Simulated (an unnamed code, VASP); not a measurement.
# Cross-check of Si3C between VASP and the unnamed code, part 2 of 2

One calculation is typed for both programs; each brings its own data sets. How far apart do they land? The cell is generated by rule, not measured, and may not be a known phase. The cell is taken from a series of runs on this material, whose earlier steps may have relaxed, scaled, displaced or heated it; both programs get it as it stands.

VASP 6.6.1 and the unnamed code.

So far: Starting point; the unnamed code: zone-centre phonons, LDA.

## Step 3: VASP: zone-centre phonons, LDA

Level of this step: LDA; plane waves and PAW (C, Si); invented cell (VASP).

The same cell, functional (in two slightly different forms), mesh and smearing now go to VASP, with its own data sets.

Lines of VASP's logs that name or quote its potential files are left out.

INCAR

```
SYSTEM = Si3C
PREC = Accurate
ENCUT = 600
EDIFF = 1E-08
NELM = 120
ISMEAR = 0
SIGMA = 0.02
LREAL = .FALSE.
ALGO = Normal
GGA = PW92
NBANDS = 24
LORBIT = 11
LWAVE = .FALSE.
LCHARG = .FALSE.
ISIF = 2
IBRION = 8
LASPH = .TRUE.
GGA_COMPAT = .FALSE.
KPAR = 2
```

POSCAR

```
Si3C
1.0
    4.8784402961     -0.0346598033     -0.0346598033
   -0.0346598033      4.8784402961     -0.0346598033
   -0.0346598033     -0.0346598033      4.8784402961
C Si
2 6
Direct
    0.0227073766      0.0227073766      0.0227073766
    0.2272926234      0.2272926234      0.2272926234
    0.4699575897      0.4699575897      0.0230787974
    0.4699575897      0.0230787974      0.4699575897
    0.0230787974      0.4699575897      0.4699575897
    0.7800424103      0.7800424103      0.2269212026
    0.7800424103      0.2269212026      0.7800424103
    0.2269212026      0.7800424103      0.7800424103
```

KPOINTS

```
Automatic mesh
0
Gamma
6 6 6
0 0 0
```

The projector-augmented-wave data sets are C and Si (LDA family, release 64).

The run is started by

```
> mpirun -np 2 vasp_std
```

Numbers of over 12 decimals in the logs are rounded to 6 here.

Log:

```text
[banner, memory and clock lines left out]
running    2 mpi-ranks, on    1 nodes
 distrk:  each k-point on    1 cores,    2 groups
 distr:  one band on    1 cores,    1 groups

 POSCAR found type information on POSCAR C Si
 POSCAR found :  2 types and       8 ions
|                                                                             |
|               ----> ADVICE to this user running VASP <----                  |
|                                                                             |
|     You enforced a specific xc type in the INCAR file but a different       |
|     [... a line on the potential file left out ...]
|     I HOPE YOU KNOW WHAT YOU ARE DOING!                                     |
|                                                                             |

 LDA part: xc-table for (Slater(with rela. corr.)+PW92), standard interpolation
 POSCAR, INCAR and KPOINTS ok, starting setup
 FFT: planning ... GRIDC
 FFT: planning ... GRID_SOFT
 FFT: planning ... GRID
 WAVECAR not read
 entering main loop
       N       E                     dE             d eps       ncg     rms          rms(c)
DAV:   1     0.762051872028E+02    0.76205E+02   -0.14166E+04  1536   0.127E+03
DAV:   2    -0.479485541444E+02   -0.12415E+03   -0.11509E+03  2008   0.183E+02
DAV:   3    -0.554080362176E+02   -0.74595E+01   -0.72967E+01  2016   0.429E+01
DAV:   4    -0.555710637258E+02   -0.16303E+00   -0.16271E+00  1936   0.744E+00
DAV:   5    -0.555749201895E+02   -0.38565E-02   -0.38541E-02  2096   0.107E+00    0.125E+01
DAV:   6    -0.531840412150E+02    0.23909E+01   -0.53991E+00  1864   0.132E+01    0.718E+00
DAV:   7    -0.529224988197E+02    0.26154E+00   -0.16961E+00  1928   0.695E+00    0.333E+00
DAV:   8    -0.528515153586E+02    0.70983E-01   -0.28541E-01  2088   0.262E+00    0.850E-01
DAV:   9    -0.528427212988E+02    0.87941E-02   -0.49414E-02  2104   0.143E+00    0.318E-01
DAV:  10    -0.528425308850E+02    0.19041E-03   -0.60255E-03  1904   0.454E-01    0.114E-01
DAV:  11    -0.528425750597E+02   -0.44175E-04   -0.10458E-03  1968   0.168E-01    0.501E-02
DAV:  12    -0.528425460002E+02    0.29060E-04   -0.13658E-04  1928   0.574E-02    0.923E-03
DAV:  13    -0.528425461370E+02   -0.13687E-06   -0.10367E-05  1936   0.191E-02    0.502E-03
DAV:  14    -0.528425461629E+02   -0.25903E-07   -0.43953E-07  2008   0.390E-03    0.108E-03
DAV:  15    -0.528425461614E+02    0.14988E-08   -0.63888E-08  1920   0.134E-03
   1 F= -.52842546E+02 E0= -.52842112E+02  d E =-.867571E-03
 Linear response reoptimize wavefunctions to high precision
DAV:   1    -0.528425461609E+02    0.49613E-09   -0.52757E-09  1560   0.417E-04
DAV:   2    -0.528425461610E+02   -0.10823E-09   -0.10933E-09  1304   0.193E-04
DAV:   3    -0.528425461610E+02    0.13642E-10   -0.17591E-10  1208   0.786E-05
 Linear response DOF=           3
 Linear response progress:
  Degree of freedom:   1/  3
       N       E                     dE             d eps       ncg     rms          rms(c)
RMM:   1    -0.126923953038E+00   -0.12692E+00    0.10043E-01  7144   0.189E+00
RMM:   2    -0.120826722809E+00    0.60972E-02   -0.70350E-03  5129   0.443E-01    0.174E-01
RMM:   3    -0.121020061565E+00   -0.19334E-03   -0.12471E-03  5555   0.146E-01    0.915E-02
RMM:   4    -0.121555027836E+00   -0.53497E-03   -0.39980E-04  5531   0.814E-02    0.280E-02
RMM:   5    -0.121634814425E+00   -0.79787E-04   -0.12469E-05  5793   0.179E-02    0.106E-02
RMM:   6    -0.121641108635E+00   -0.62942E-05   -0.11574E-06  5790   0.453E-03    0.276E-03
RMM:   7    -0.121637147652E+00    0.39610E-05   -0.18145E-07  5997   0.151E-03    0.702E-04
RMM:   8    -0.121634132086E+00    0.30156E-05   -0.96345E-08  6036   0.536E-04    0.189E-04
RMM:   9    -0.121634190370E+00   -0.58284E-07   -0.75051E-09  6140   0.169E-04    0.543E-05
RMM:  10    -0.121634075098E+00    0.11527E-06    0.58775E-09  6227   0.758E-05    0.187E-05
RMM:  11    -0.121634155709E+00   -0.80611E-07   -0.19946E-08  6318   0.498E-05    0.481E-06
RMM:  12    -0.121634157815E+00   -0.21061E-08   -0.95961E-09  6526   0.399E-05    0.146E-06
 first order change of Fermi-energy  -0.81396E-01
 force on displaced ion       1 direction 1 : -13.301   1.906   1.906
 Linear response progress:
  Degree of freedom:   2/  3
       N       E                     dE             d eps       ncg     rms          rms(c)
RMM:   1    -0.283169180989E-01   -0.28317E-01    0.95436E-03 15397   0.915E-01
RMM:   2    -0.230420224554E-01    0.52749E-02   -0.25282E-03  8591   0.274E-01    0.150E-01
RMM:   3    -0.229292223767E-01    0.11280E-03   -0.10857E-03  8902   0.111E-01    0.722E-02
RMM:   4    -0.230019254806E-01   -0.72703E-04   -0.12335E-04  9403   0.390E-02    0.340E-02
RMM:   5    -0.230581528324E-01   -0.56227E-04   -0.13736E-05  9537   0.140E-02    0.111E-02
RMM:   6    -0.230709210138E-01   -0.12768E-04   -0.26165E-07  9673   0.426E-03    0.284E-03
RMM:   7    -0.230707967657E-01    0.12425E-06    0.19650E-07  9807   0.154E-03    0.953E-04
RMM:   8    -0.230706878131E-01    0.10895E-06   -0.67117E-08 10000   0.386E-04    0.246E-04
RMM:   9    -0.230711000528E-01   -0.41224E-06    0.49922E-08 10101   0.125E-04    0.377E-05
RMM:  10    -0.230710648966E-01    0.35156E-07    0.30120E-08 10183   0.505E-05    0.117E-05
RMM:  11    -0.230710867015E-01   -0.21805E-07    0.55539E-09 10401   0.266E-05    0.355E-06
RMM:  12    -0.230710760621E-01    0.10639E-07    0.30839E-09 10371   0.191E-05    0.112E-06
RMM:  13    -0.230710756876E-01    0.37449E-09    0.14672E-09  9360   0.168E-05    0.449E-07
 first order change of Fermi-energy  -0.29025E+00
 force on displaced ion       3 direction 1 : -14.988   1.751   0.441
 Linear response progress:
  Degree of freedom:   3/  3
       N       E                     dE             d eps       ncg     rms          rms(c)
RMM:   1    -0.262766663538E-01   -0.26277E-01    0.33278E-03  9137   0.849E-01
RMM:   2    -0.216648071574E-01    0.46119E-02   -0.21590E-03  5247   0.251E-01    0.112E-01
RMM:   3    -0.217054105560E-01   -0.40603E-04   -0.51853E-04  5500   0.814E-02    0.579E-02
RMM:   4    -0.217747607255E-01   -0.69350E-04   -0.70623E-05  5714   0.301E-02    0.270E-02
RMM:   5    -0.218246274677E-01   -0.49867E-04   -0.12692E-05  5790   0.121E-02    0.789E-03
RMM:   6    -0.218227456391E-01    0.18818E-05   -0.98116E-07  5854   0.348E-03    0.210E-03
RMM:   7    -0.218195518159E-01    0.31938E-05    0.93264E-09  5954   0.115E-03    0.709E-04
RMM:   8    -0.218195729862E-01   -0.21170E-07    0.41142E-08  6042   0.291E-04    0.175E-04
RMM:   9    -0.218197573361E-01   -0.18435E-06    0.33525E-09  6180   0.827E-05    0.355E-05
RMM:  10    -0.218197931441E-01   -0.35808E-07   -0.13049E-08  6207   0.361E-05    0.956E-06
RMM:  11    -0.218197889040E-01    0.42401E-08    0.14422E-08  6338   0.230E-05    0.230E-06
 first order change of Fermi-energy  -0.34350E+00
 force on displaced ion       3 direction 3 :   0.436   0.436 -12.057
 Linear response finished
```

OUTCAR, selected parts (step 3):

```text
ion  position               nearest neighbor table
   1  0.023  0.023  0.023-   2 1.70   6 1.96   7 1.96   8 1.96
   2  0.227  0.227  0.227-   1 1.70   3 1.96   4 1.96   5 1.96
   3  0.470  0.470  0.023-   2 1.96   7 2.27   8 2.27   6 2.33   5 3.10   4 3.10
   4  0.470  0.023  0.470-   2 1.96   6 2.27   8 2.27   7 2.33   5 3.10   3 3.10
   5  0.023  0.470  0.470-   2 1.96   6 2.27   7 2.27   8 2.33   4 3.10   3 3.10
   6  0.780  0.780  0.227-   1 1.96   4 2.27   5 2.27   3 2.33   7 3.10   8 3.10
   7  0.780  0.227  0.780-   1 1.96   3 2.27   5 2.27   4 2.33   6 3.10   8 3.10
   8  0.227  0.780  0.780-   1 1.96   3 2.27   4 2.27   5 2.33   6 3.10   7 3.10

  LATTYP: Found a trigonal (rhomboedric) cell.
 ALAT       =     4.8786865370
 COS(alpha) =    -0.0141574730

 Subroutine GETGRP returns: Found 12 space group operations
 (whereof  6 operations were pure point group operations)

The static configuration has the point symmetry C_3v.
 The point group associated with its full space group is D_3d.

 Found     32 irreducible k-points:

   k-points           NKPTS =     32   k-points in BZ     NKDIM =     32   number of bands    NBANDS=     24

   dimension x,y,z NGX =    40 NGY =   40 NGZ =   40
   dimension x,y,z NGXF=    80 NGYF=   80 NGZF=   80

   ENCUT  =  600.0 eV  44.10 Ry    6.64 a.u.   9.74  9.74  9.74*2*pi/ulx,y,z

   NELECT =      32.0000    total number of electrons

 k-points in reciprocal lattice and weights: Automatic mesh
   0.00000000  0.00000000  0.00000000       0.005
   0.16666667 -0.00000000  0.00000000       0.028
   0.33333333  0.00000000  0.00000000       0.028
   0.50000000  0.00000000  0.00000000       0.014
   0.16666667  0.16666667  0.00000000       0.028
   0.33333333  0.16666667  0.00000000       0.056
   0.50000000  0.16666667  0.00000000       0.056
  -0.33333333  0.16666667 -0.00000000       0.056
  -0.16666667  0.16666667  0.00000000       0.028
[...]
-0.33333333  0.50000000  0.33333333       0.028
   0.50000000  0.50000000  0.50000000       0.005

 average (electrostatic) potential at core
       1 -52.1165       2 -52.1165       3 -83.1581       4 -83.1581       5 -83.1581
       6 -83.1581       7 -83.1581       8 -83.1581

  Total       -0.0007288     -0.0007288     -0.0007288      0.0070804      0.0070804      0.0070804
[...]
3.77049      3.77049      1.05295        -0.001338     -0.001338      0.001057
      3.77049      1.05295      3.77049        -0.001338      0.001057     -0.001338
      1.05295      3.77049      3.77049         0.001057     -0.001338     -0.001338
 -----------------------------------------------------------------------------------
    total drift:                               -0.000000      0.000000      0.000000

 Eigenvectors and eigenvalues of the dynamical matrix
 ----------------------------------------------------

   1 f  =   19.513644 THz   122.607842 2PiTHz  650.905105 cm-1    80.701911 meV
             X         Y         Z           dx          dy          dz
      0.109203  0.109203  0.109203    -0.514490    0.125896    0.388594
      1.093078  1.093078  1.093078     0.514490   -0.125896   -0.388594
      2.275571  2.275571  0.080011    -0.093056   -0.074886    0.098312
      2.275571  0.080011  2.275571    -0.040016    0.031851   -0.014393
      0.080011  2.275571  2.275571    -0.130163    0.107449    0.114902
      3.770489  3.770489  1.052949     0.093056    0.074886   -0.098312
      3.770489  1.052949  3.770489     0.040016   -0.031851    0.014393
      1.052949  3.770489  3.770489     0.130163   -0.107449   -0.114902

   2 f  =   19.513644 THz   122.607842 2PiTHz  650.905105 cm-1    80.701911 meV
             X         Y         Z           dx          dy          dz
      0.109203  0.109203  0.109203     0.151669   -0.521395    0.369727
      1.093078  1.093078  1.093078    -0.151669    0.521395   -0.369727
      2.275571  2.275571  0.080011    -0.070345   -0.089442    0.093539
      2.275571  0.080011  2.275571     0.109574   -0.131910    0.115761
      0.080011  2.275571  2.275571     0.038371   -0.045416   -0.020132
      3.770489  3.770489  1.052949     0.070345    0.089442   -0.093539
      3.770489  1.052949  3.770489    -0.109574    0.131910   -0.115761
      1.052949  3.770489  3.770489    -0.038371    0.045416    0.020132

   3 f  =   18.370013 THz   115.422193 2PiTHz  612.757663 cm-1    75.972233 meV
             X         Y         Z           dx          dy          dz
      0.109203  0.109203  0.109203    -0.509117    0.167470    0.341647
      1.093078  1.093078  1.093078    -0.509117    0.167470    0.341647
      2.275571  2.275571  0.080011     0.114928    0.072255   -0.097631
      2.275571  0.080011  2.275571     0.072706   -0.047857    0.019048
      0.080011  2.275571  2.275571     0.145488   -0.133976   -0.144961
      3.770489  3.770489  1.052949     0.114928    0.072255   -0.097631
      3.770489  1.052949  3.770489     0.072706   -0.047857    0.019048
      1.052949  3.770489  3.770489     0.145488   -0.133976   -0.144961

   4 f  =   18.370013 THz   115.422193 2PiTHz  612.757663 cm-1    75.972233 meV
             X         Y         Z           dx          dy          dz
      0.109203  0.109203  0.109203    -0.100561    0.491189   -0.390628
      1.093078  1.093078  1.093078    -0.100561    0.491189   -0.390628
      2.275571  2.275571  0.080011    -0.088348   -0.125670    0.111628
      2.275571  0.080011  2.275571     0.125410   -0.140365    0.143705
      0.080011  2.275571  2.275571     0.028737   -0.055356    0.000261
      3.770489  3.770489  1.052949    -0.088348   -0.125670    0.111628
      3.770489  1.052949  3.770489     0.125410   -0.140365    0.143705
      1.052949  3.770489  3.770489     0.028737   -0.055356    0.000261

   5 f  =   16.047309 THz   100.828216 2PiTHz  535.280609 cm-1    66.366307 meV
             X         Y         Z           dx          dy          dz
      0.109203  0.109203  0.109203    -0.358378   -0.358378   -0.358378
      1.093078  1.093078  1.093078     0.358378    0.358378    0.358378
      2.275571  2.275571  0.080011    -0.121233   -0.121233   -0.094005
      2.275571  0.080011  2.275571    -0.121233   -0.094005   -0.121233
      0.080011  2.275571  2.275571    -0.094005   -0.121233   -0.121233
      3.770489  3.770489  1.052949     0.121233    0.121233    0.094005
      3.770489  1.052949  3.770489     0.121233    0.094005    0.121233
      1.052949  3.770489  3.770489     0.094005    0.121233    0.121233

   6 f  =   16.010590 THz   100.597504 2PiTHz  534.055798 cm-1    66.214450 meV
             X         Y         Z           dx          dy          dz
      0.109203  0.109203  0.109203    -0.312270   -0.312270   -0.312270
      1.093078  1.093078  1.093078    -0.312270   -0.312270   -0.312270
      2.275571  2.275571  0.080011     0.164003    0.164003   -0.123937
      2.275571  0.080011  2.275571     0.164003   -0.123937    0.164003
      0.080011  2.275571  2.275571    -0.123937    0.164003    0.164003
      3.770489  3.770489  1.052949     0.164003    0.164003   -0.123937
      3.770489  1.052949  3.770489     0.164003   -0.123937    0.164003
      1.052949  3.770489  3.770489    -0.123937    0.164003    0.164003

   7 f  =   15.926603 THz   100.069799 2PiTHz  531.254300 cm-1    65.867109 meV
             X         Y         Z           dx          dy          dz
      0.109203  0.109203  0.109203     0.000000    0.000000    0.000000
      1.093078  1.093078  1.093078    -0.000000   -0.000000   -0.000000
      2.275571  2.275571  0.080011    -0.288675    0.288675    0.000000
      2.275571  0.080011  2.275571     0.288675    0.000000   -0.288675
      0.080011  2.275571  2.275571     0.000000   -0.288675    0.288675
      3.770489  3.770489  1.052949    -0.288675    0.288675    0.000000
      3.770489  1.052949  3.770489     0.288675    0.000000   -0.288675
      1.052949  3.770489  3.770489     0.000000   -0.288675    0.288675

   8 f  =   15.101593 THz    94.886109 2PiTHz  503.734929 cm-1    62.455143 meV
             X         Y         Z           dx          dy          dz
      0.109203  0.109203  0.109203    -0.067282    0.029982    0.037301
      1.093078  1.093078  1.093078     0.067282   -0.029982   -0.037301
      2.275571  2.275571  0.080011     0.294803   -0.320469   -0.129665
      2.275571  0.080011  2.275571     0.320471   -0.104222   -0.341101
      0.080011  2.275571  2.275571     0.233888    0.046298   -0.000002
      3.770489  3.770489  1.052949    -0.294803    0.320469    0.129665
      3.770489  1.052949  3.770489    -0.320471    0.104222    0.341101
      1.052949  3.770489  3.770489    -0.233888   -0.046298    0.000002

   9 f  =   15.101593 THz    94.886109 2PiTHz  503.734929 cm-1    62.455143 meV
             X         Y         Z           dx          dy          dz
      0.109203  0.109203  0.109203     0.004226   -0.060381    0.056155
      1.093078  1.093078  1.093078    -0.004226    0.060381   -0.056155
      2.275571  2.275571  0.080011    -0.223665    0.185025   -0.195208
      2.275571  0.080011  2.275571     0.185022    0.209897   -0.143475
      0.080011  2.275571  2.275571    -0.014689    0.367139   -0.370047
      3.770489  3.770489  1.052949     0.223665   -0.185025    0.195208
      3.770489  1.052949  3.770489    -0.185022   -0.209897    0.143475
      1.052949  3.770489  3.770489     0.014689   -0.367139    0.370047

  10 f  =   14.139195 THz    88.839182 2PiTHz  471.632776 cm-1    58.474985 meV
             X         Y         Z           dx          dy          dz
      0.109203  0.109203  0.109203    -0.010059    0.089994   -0.079935
      1.093078  1.093078  1.093078    -0.010059    0.089994   -0.079935
      2.275571  2.275571  0.080011     0.189277   -0.143953   -0.324414
      2.275571  0.080011  2.275571    -0.141876    0.365238    0.090850
      0.080011  2.275571  2.275571    -0.040824   -0.280126    0.285830
      3.770489  3.770489  1.052949     0.189277   -0.143953   -0.324414
      3.770489  1.052949  3.770489    -0.141876    0.365238    0.090850
      1.052949  3.770489  3.770489    -0.040824   -0.280126    0.285830

  11 f  =   14.139195 THz    88.839182 2PiTHz  471.632776 cm-1    58.474985 meV
             X         Y         Z           dx          dy          dz
      0.109203  0.109203  0.109203     0.098109   -0.040343   -0.057766
      1.093078  1.093078  1.093078     0.098109   -0.040343   -0.057766
      2.275571  2.275571  0.080011    -0.214183    0.246936   -0.234440
      2.275571  0.080011  2.275571    -0.248135   -0.163731    0.271010
    [... 145 further lines ...]
      3.770489  1.052949  3.770489     0.222766    0.212059    0.222766
      1.052949  3.770489  3.770489     0.212059    0.222766    0.222766

 ELASTIC MODULI CONTR FROM IONIC RELAXATION (kBar)
 Direction    XX          YY          ZZ          XY          YZ          ZX
 --------------------------------------------------------------------------------
 XX        -120.4525      0.6810      0.6810    -95.8496    203.1162    -97.5736
 YY           0.6810   -120.4525      0.6810    -97.5736    -95.8496    203.1162
 ZZ           0.6810      0.6810   -120.4525    203.1162    -97.5736    -95.8496
 XY         -95.8496    -97.5736    203.1162   -674.7160    219.7604    219.7604
 YZ         203.1162    -95.8496    -97.5736    219.7604   -674.7160    219.7604
 ZX         -97.5736    203.1162    -95.8496    219.7604    219.7604   -674.7160
 --------------------------------------------------------------------------------
```

## Step 4: Comparison

Known differences besides the potentials themselves: the cutoff is 420 eV in the unnamed code and 600 eV in VASP; VASP's log shows a relativistic correction to its local exchange, the unnamed code's none. Total energies have different zeros and are not compared.

Compared:

| quantity | unnamed code | VASP | difference |
| --- | --- | --- | --- |
| optical mode 1 (cm⁻¹) | 68.5 | 63.0 | +8.70 % |
| optical mode 2 to 3 (cm⁻¹) | 162.2 | 161.9 | +0.21 % |
| optical mode 4 (cm⁻¹) | 168.9 | 169.0 | -0.02 % |
| optical mode 5 to 6 (cm⁻¹) | 179.6 | 180.0 | -0.23 % |
| optical mode 7 (cm⁻¹) | 389.6 | 391.1 | -0.36 % |
| optical mode 8 to 9 (cm⁻¹) | 419.4 | 419.6 | -0.04 % |
| optical mode 10 (cm⁻¹) | 434.9 | 435.1 | -0.05 % |
| optical mode 11 to 12 (cm⁻¹) | 471.6 | 471.6 | +0.00 % |
| optical mode 13 to 14 (cm⁻¹) | 503.9 | 503.7 | +0.04 % |
| optical mode 15 (cm⁻¹) | 531.3 | 531.3 | +0.01 % |
| optical mode 16 (cm⁻¹) | 534.1 | 534.1 | +0.00 % |
| optical mode 17 (cm⁻¹) | 534.3 | 535.3 | -0.18 % |
| optical mode 18 to 19 (cm⁻¹) | 612.4 | 612.8 | -0.06 % |
| optical mode 20 to 21 (cm⁻¹) | 650.1 | 650.9 | -0.12 % |

Modes are paired by rising frequency, not by their patterns, so a pair may set unlike modes beside each other; they are those without the splitting of longitudinal modes.

## Step 5: Outcome

```yaml
r_m_s_difference_of_the_optical_zone_centre_modes_each_program_s_sorted_by_frequency_zone_centre_phonons_lda: 1.3 cm⁻¹
difference_in_optical_mode_1_zone_centre_phonons_lda: +8.7 %
```

In words: The r.m.s. difference of the optical zone-centre modes, each program's sorted by frequency is 1.3 cm⁻¹ (zone-centre phonons, LDA). Among the rows given in per cent, the largest difference of the zone-centre phonons, LDA pair is in optical mode 1, +8.7 %. Such differences can come from data sets, numerical settings and the points named under the comparisons, not from the functional's error against experiment.

[Lines on the potential files, build, host, timing and source positions are cut from VASP's logs without a mark.]

[Logs are printed without paths, hosts, clocks, repeated set-up lines and the standing remarks that a program may print on its own settings, such as how far it seeks lower states.]

[Hosts, paths, dates, database ids (printed as entryN), source tags and the programs' standing remarks are cut or masked in the printed files.]

[VASP runs that did not converge can be left out without a line of their own.]
